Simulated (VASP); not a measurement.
Computed with PBE GGA, VASP's PBE PAW potentials (set 64) (plane waves; VASP).

VASP ran on this input.

### KPOINTS
```
Automatic
0
Gamma
  13 13 13
0 0 0
```

### INCAR
```
ALGO = Normal
EDIFF = 1E-6
EDIFFG = -0.01
ENCUT = 500
GGA = PE
IBRION = 2
ISIF = 3
ISMEAR = 1
ISPIN = 2
LASPH = .True.
LCHARG = .False.
LMAXMIX = 4
LORBIT = 10
LREAL = .False.
LWAVE = .False.
NELM = 100
NSW = 60
PREC = Accurate
SIGMA = 0.1
SYSTEM = NiO
```

POSCAR:
```
NiO
1
   -0.0000000000     2.1070226501     2.1070226501
    2.1070226501    -0.0000000000     2.1070226501
    2.1070226501     2.1070226501    -0.0000000000
Ni O
1 1
Direct
  0.0000000000   0.0000000000   0.0000000000
  0.5000000000   0.5000000000   0.5000000000
```

POTCAR, in this order: Ni O (PBE.64 set). Program: vasp_std. The INCAR's line for the spin-polarised start is left out here.

Output of the run:

### OSZICAR
```
       N       E                     dE             d eps       ncg     rms          rms(c)
DAV:   1     0.851586708615E+02    0.85159E+02   -0.76203E+03  4528   0.147E+03
DAV:   2    -0.833700090889E+01   -0.93496E+02   -0.82861E+02  4726   0.282E+02
DAV:   3    -0.136977784716E+02   -0.53608E+01   -0.51971E+01  4903   0.763E+01
DAV:   4    -0.137552540133E+02   -0.57476E-01   -0.57451E-01  4816   0.789E+00
DAV:   5    -0.137564726279E+02   -0.12186E-02   -0.12186E-02  4838   0.119E+00    0.152E+01
DAV:   6    -0.126916951275E+02    0.10648E+01   -0.20962E+01  4849   0.897E+01    0.196E+01
DAV:   7    -0.114862341465E+02    0.12055E+01   -0.64754E+00  5139   0.720E+01    0.607E+00
DAV:   8    -0.114813503041E+02    0.48838E-02   -0.41843E-01  5200   0.112E+01    0.398E+00
DAV:   9    -0.114780346988E+02    0.33156E-02   -0.70031E-02  6415   0.557E+00    0.109E+00
DAV:  10    -0.114784234725E+02   -0.38877E-03   -0.84558E-03  4663   0.106E+00    0.317E-01
DAV:  11    -0.114783309796E+02    0.92493E-04   -0.72971E-04  6084   0.595E-01    0.130E-01
DAV:  12    -0.114783384754E+02   -0.74958E-05   -0.52385E-04  6245   0.557E-01    0.515E-02
DAV:  13    -0.114783329936E+02    0.54818E-05   -0.55731E-05  5700   0.121E-01    0.330E-02
DAV:  14    -0.114783290064E+02    0.39872E-05   -0.25283E-05  6366   0.746E-02    0.460E-03
DAV:  15    -0.114783293308E+02   -0.32448E-06   -0.11706E-06  2367   0.184E-02
   1 F= -.11478329E+02 E0= -.11477985E+02  d E =-.114783E+02  mag=     1.7745
       N       E                     dE             d eps       ncg     rms          rms(c)
DAV:   1    -0.114791397692E+02   -0.81076E-03   -0.13240E-02  4593   0.203E+00    0.220E-01
DAV:   2    -0.114784205822E+02    0.71919E-03   -0.28728E-03  4838   0.126E+00    0.149E-01
DAV:   3    -0.114783481930E+02    0.72389E-04   -0.44010E-04  6034   0.605E-01    0.816E-02
DAV:   4    -0.114783305681E+02    0.17625E-04   -0.57462E-05  6232   0.166E-01    0.221E-02
DAV:   5    -0.114783264362E+02    0.41320E-05   -0.72560E-06  6175   0.393E-02    0.169E-02
DAV:   6    -0.114783255829E+02    0.85329E-06   -0.26500E-06  3816   0.264E-02
   2 F= -.11478326E+02 E0= -.11477962E+02  d E =0.374797E-05  mag=     1.7661
       N       E                     dE             d eps       ncg     rms          rms(c)
DAV:   1    -0.114786016633E+02   -0.27523E-03   -0.42794E-03  4613   0.114E+00    0.124E-01
DAV:   2    -0.114783714309E+02    0.23023E-03   -0.91428E-04  4858   0.708E-01    0.844E-02
DAV:   3    -0.114783481119E+02    0.23319E-04   -0.13848E-04  6029   0.338E-01    0.461E-02
DAV:   4    -0.114783427925E+02    0.53194E-05   -0.18472E-05  6232   0.957E-02    0.128E-02
DAV:   5    -0.114783412274E+02    0.15651E-05   -0.18866E-06  2681   0.222E-02    0.931E-03
DAV:   6    -0.114783406060E+02    0.62149E-06   -0.15944E-06  2902   0.195E-02
   3 F= -.11478341E+02 E0= -.11477987E+02  d E =-.112751E-04  mag=     1.7708
```

**OUTCAR**
```
------------------------ aborting loop because EDIFF is reached ----------------------------------------
  FORCE on cell =-STRESS in cart. coord.  units (eV):
  Direction    XX          YY          ZZ          XY          YZ          ZX
  --------------------------------------------------------------------------------------
  Total        0.0003145      0.0003145      0.0003145     -0.0000000      0.0000000      0.0000000
  in kB        0.0269593      0.0269593      0.0269593     -0.0000000      0.0000000      0.0000000
  external PRESSURE =       0.0269593 kB  Pullay stress =       0.0000000 kB
  volume of cell :       18.69
      direct lattice vectors                 reciprocal lattice vectors
     0.000000000  2.106293137  2.106293137    -0.237383862  0.237383862  0.237383862
     2.106293137  0.000000000  2.106293137     0.237383862 -0.237383862  0.237383862
     2.106293137  2.106293137 -0.000000000     0.237383862  0.237383862 -0.237383862
 POSITION                                       TOTAL-FORCE (eV/Angst)
 -----------------------------------------------------------------------------------
      0.00000      0.00000      0.00000         0.000000      0.000000     -0.000000
      2.10629      2.10629      2.10629         0.000000      0.000000      0.000000
 -----------------------------------------------------------------------------------
    total drift:                                0.000000     -0.000000     -0.000000
  FREE ENERGIE OF THE ION-ELECTRON SYSTEM (eV)
  ---------------------------------------------------
  free  energy   TOTEN  =       -11.4783406060 eV

  energy  without entropy=      -11.4772785198  energy(sigma->0) =      -11.47798658

 total charge

# of ion       s       p       d       tot
------------------------------------------
    1        0.324   0.385   8.229   8.938
    2        1.558   3.411   0.000   4.969
--------------------------------------------------
tot          1.882   3.797   8.229  13.907

 magnetization (x)

# of ion       s       p       d       tot
------------------------------------------
    1        0.011   0.015   1.429   1.455
    2        0.027   0.244   0.000   0.271
--------------------------------------------------
tot          0.039   0.259   1.429   1.726

 reached required accuracy - stopping structural energy minimisation
```
(Selected blocks of OUTCAR.)

File CONTCAR:
```
NiO
   1.00000000000000
     0.0000000000000000    2.1062931369005597    2.1062931369005597
     2.1062931369005597    0.0000000000000000    2.1062931369005597
     2.1062931369005597    2.1062931369005597   -0.0000000000000000
  Ni              O
     1     1
Direct
     0.0000000000000000    0.0000000000000000    0.0000000000000000
     0.5000000000000000    0.5000000000000000    0.5000000000000000
```

The run has a spin-polarised start. The cell holds a single Ni atom, so the result is ferromagnetic NiO, which comes out metallic here. Real NiO is an antiferromagnetic insulator in its ground state, and that order needs a larger cell. The energy, moments and lattice constant above belong to the ferromagnetic state.

The structure comes from a computed database's NiO entry (Fm-3m); how it stands against other phases isn't given here. This run relaxes it. Symmetry was kept, so distortions that lower it aren't found. The start is the result of an earlier pass.
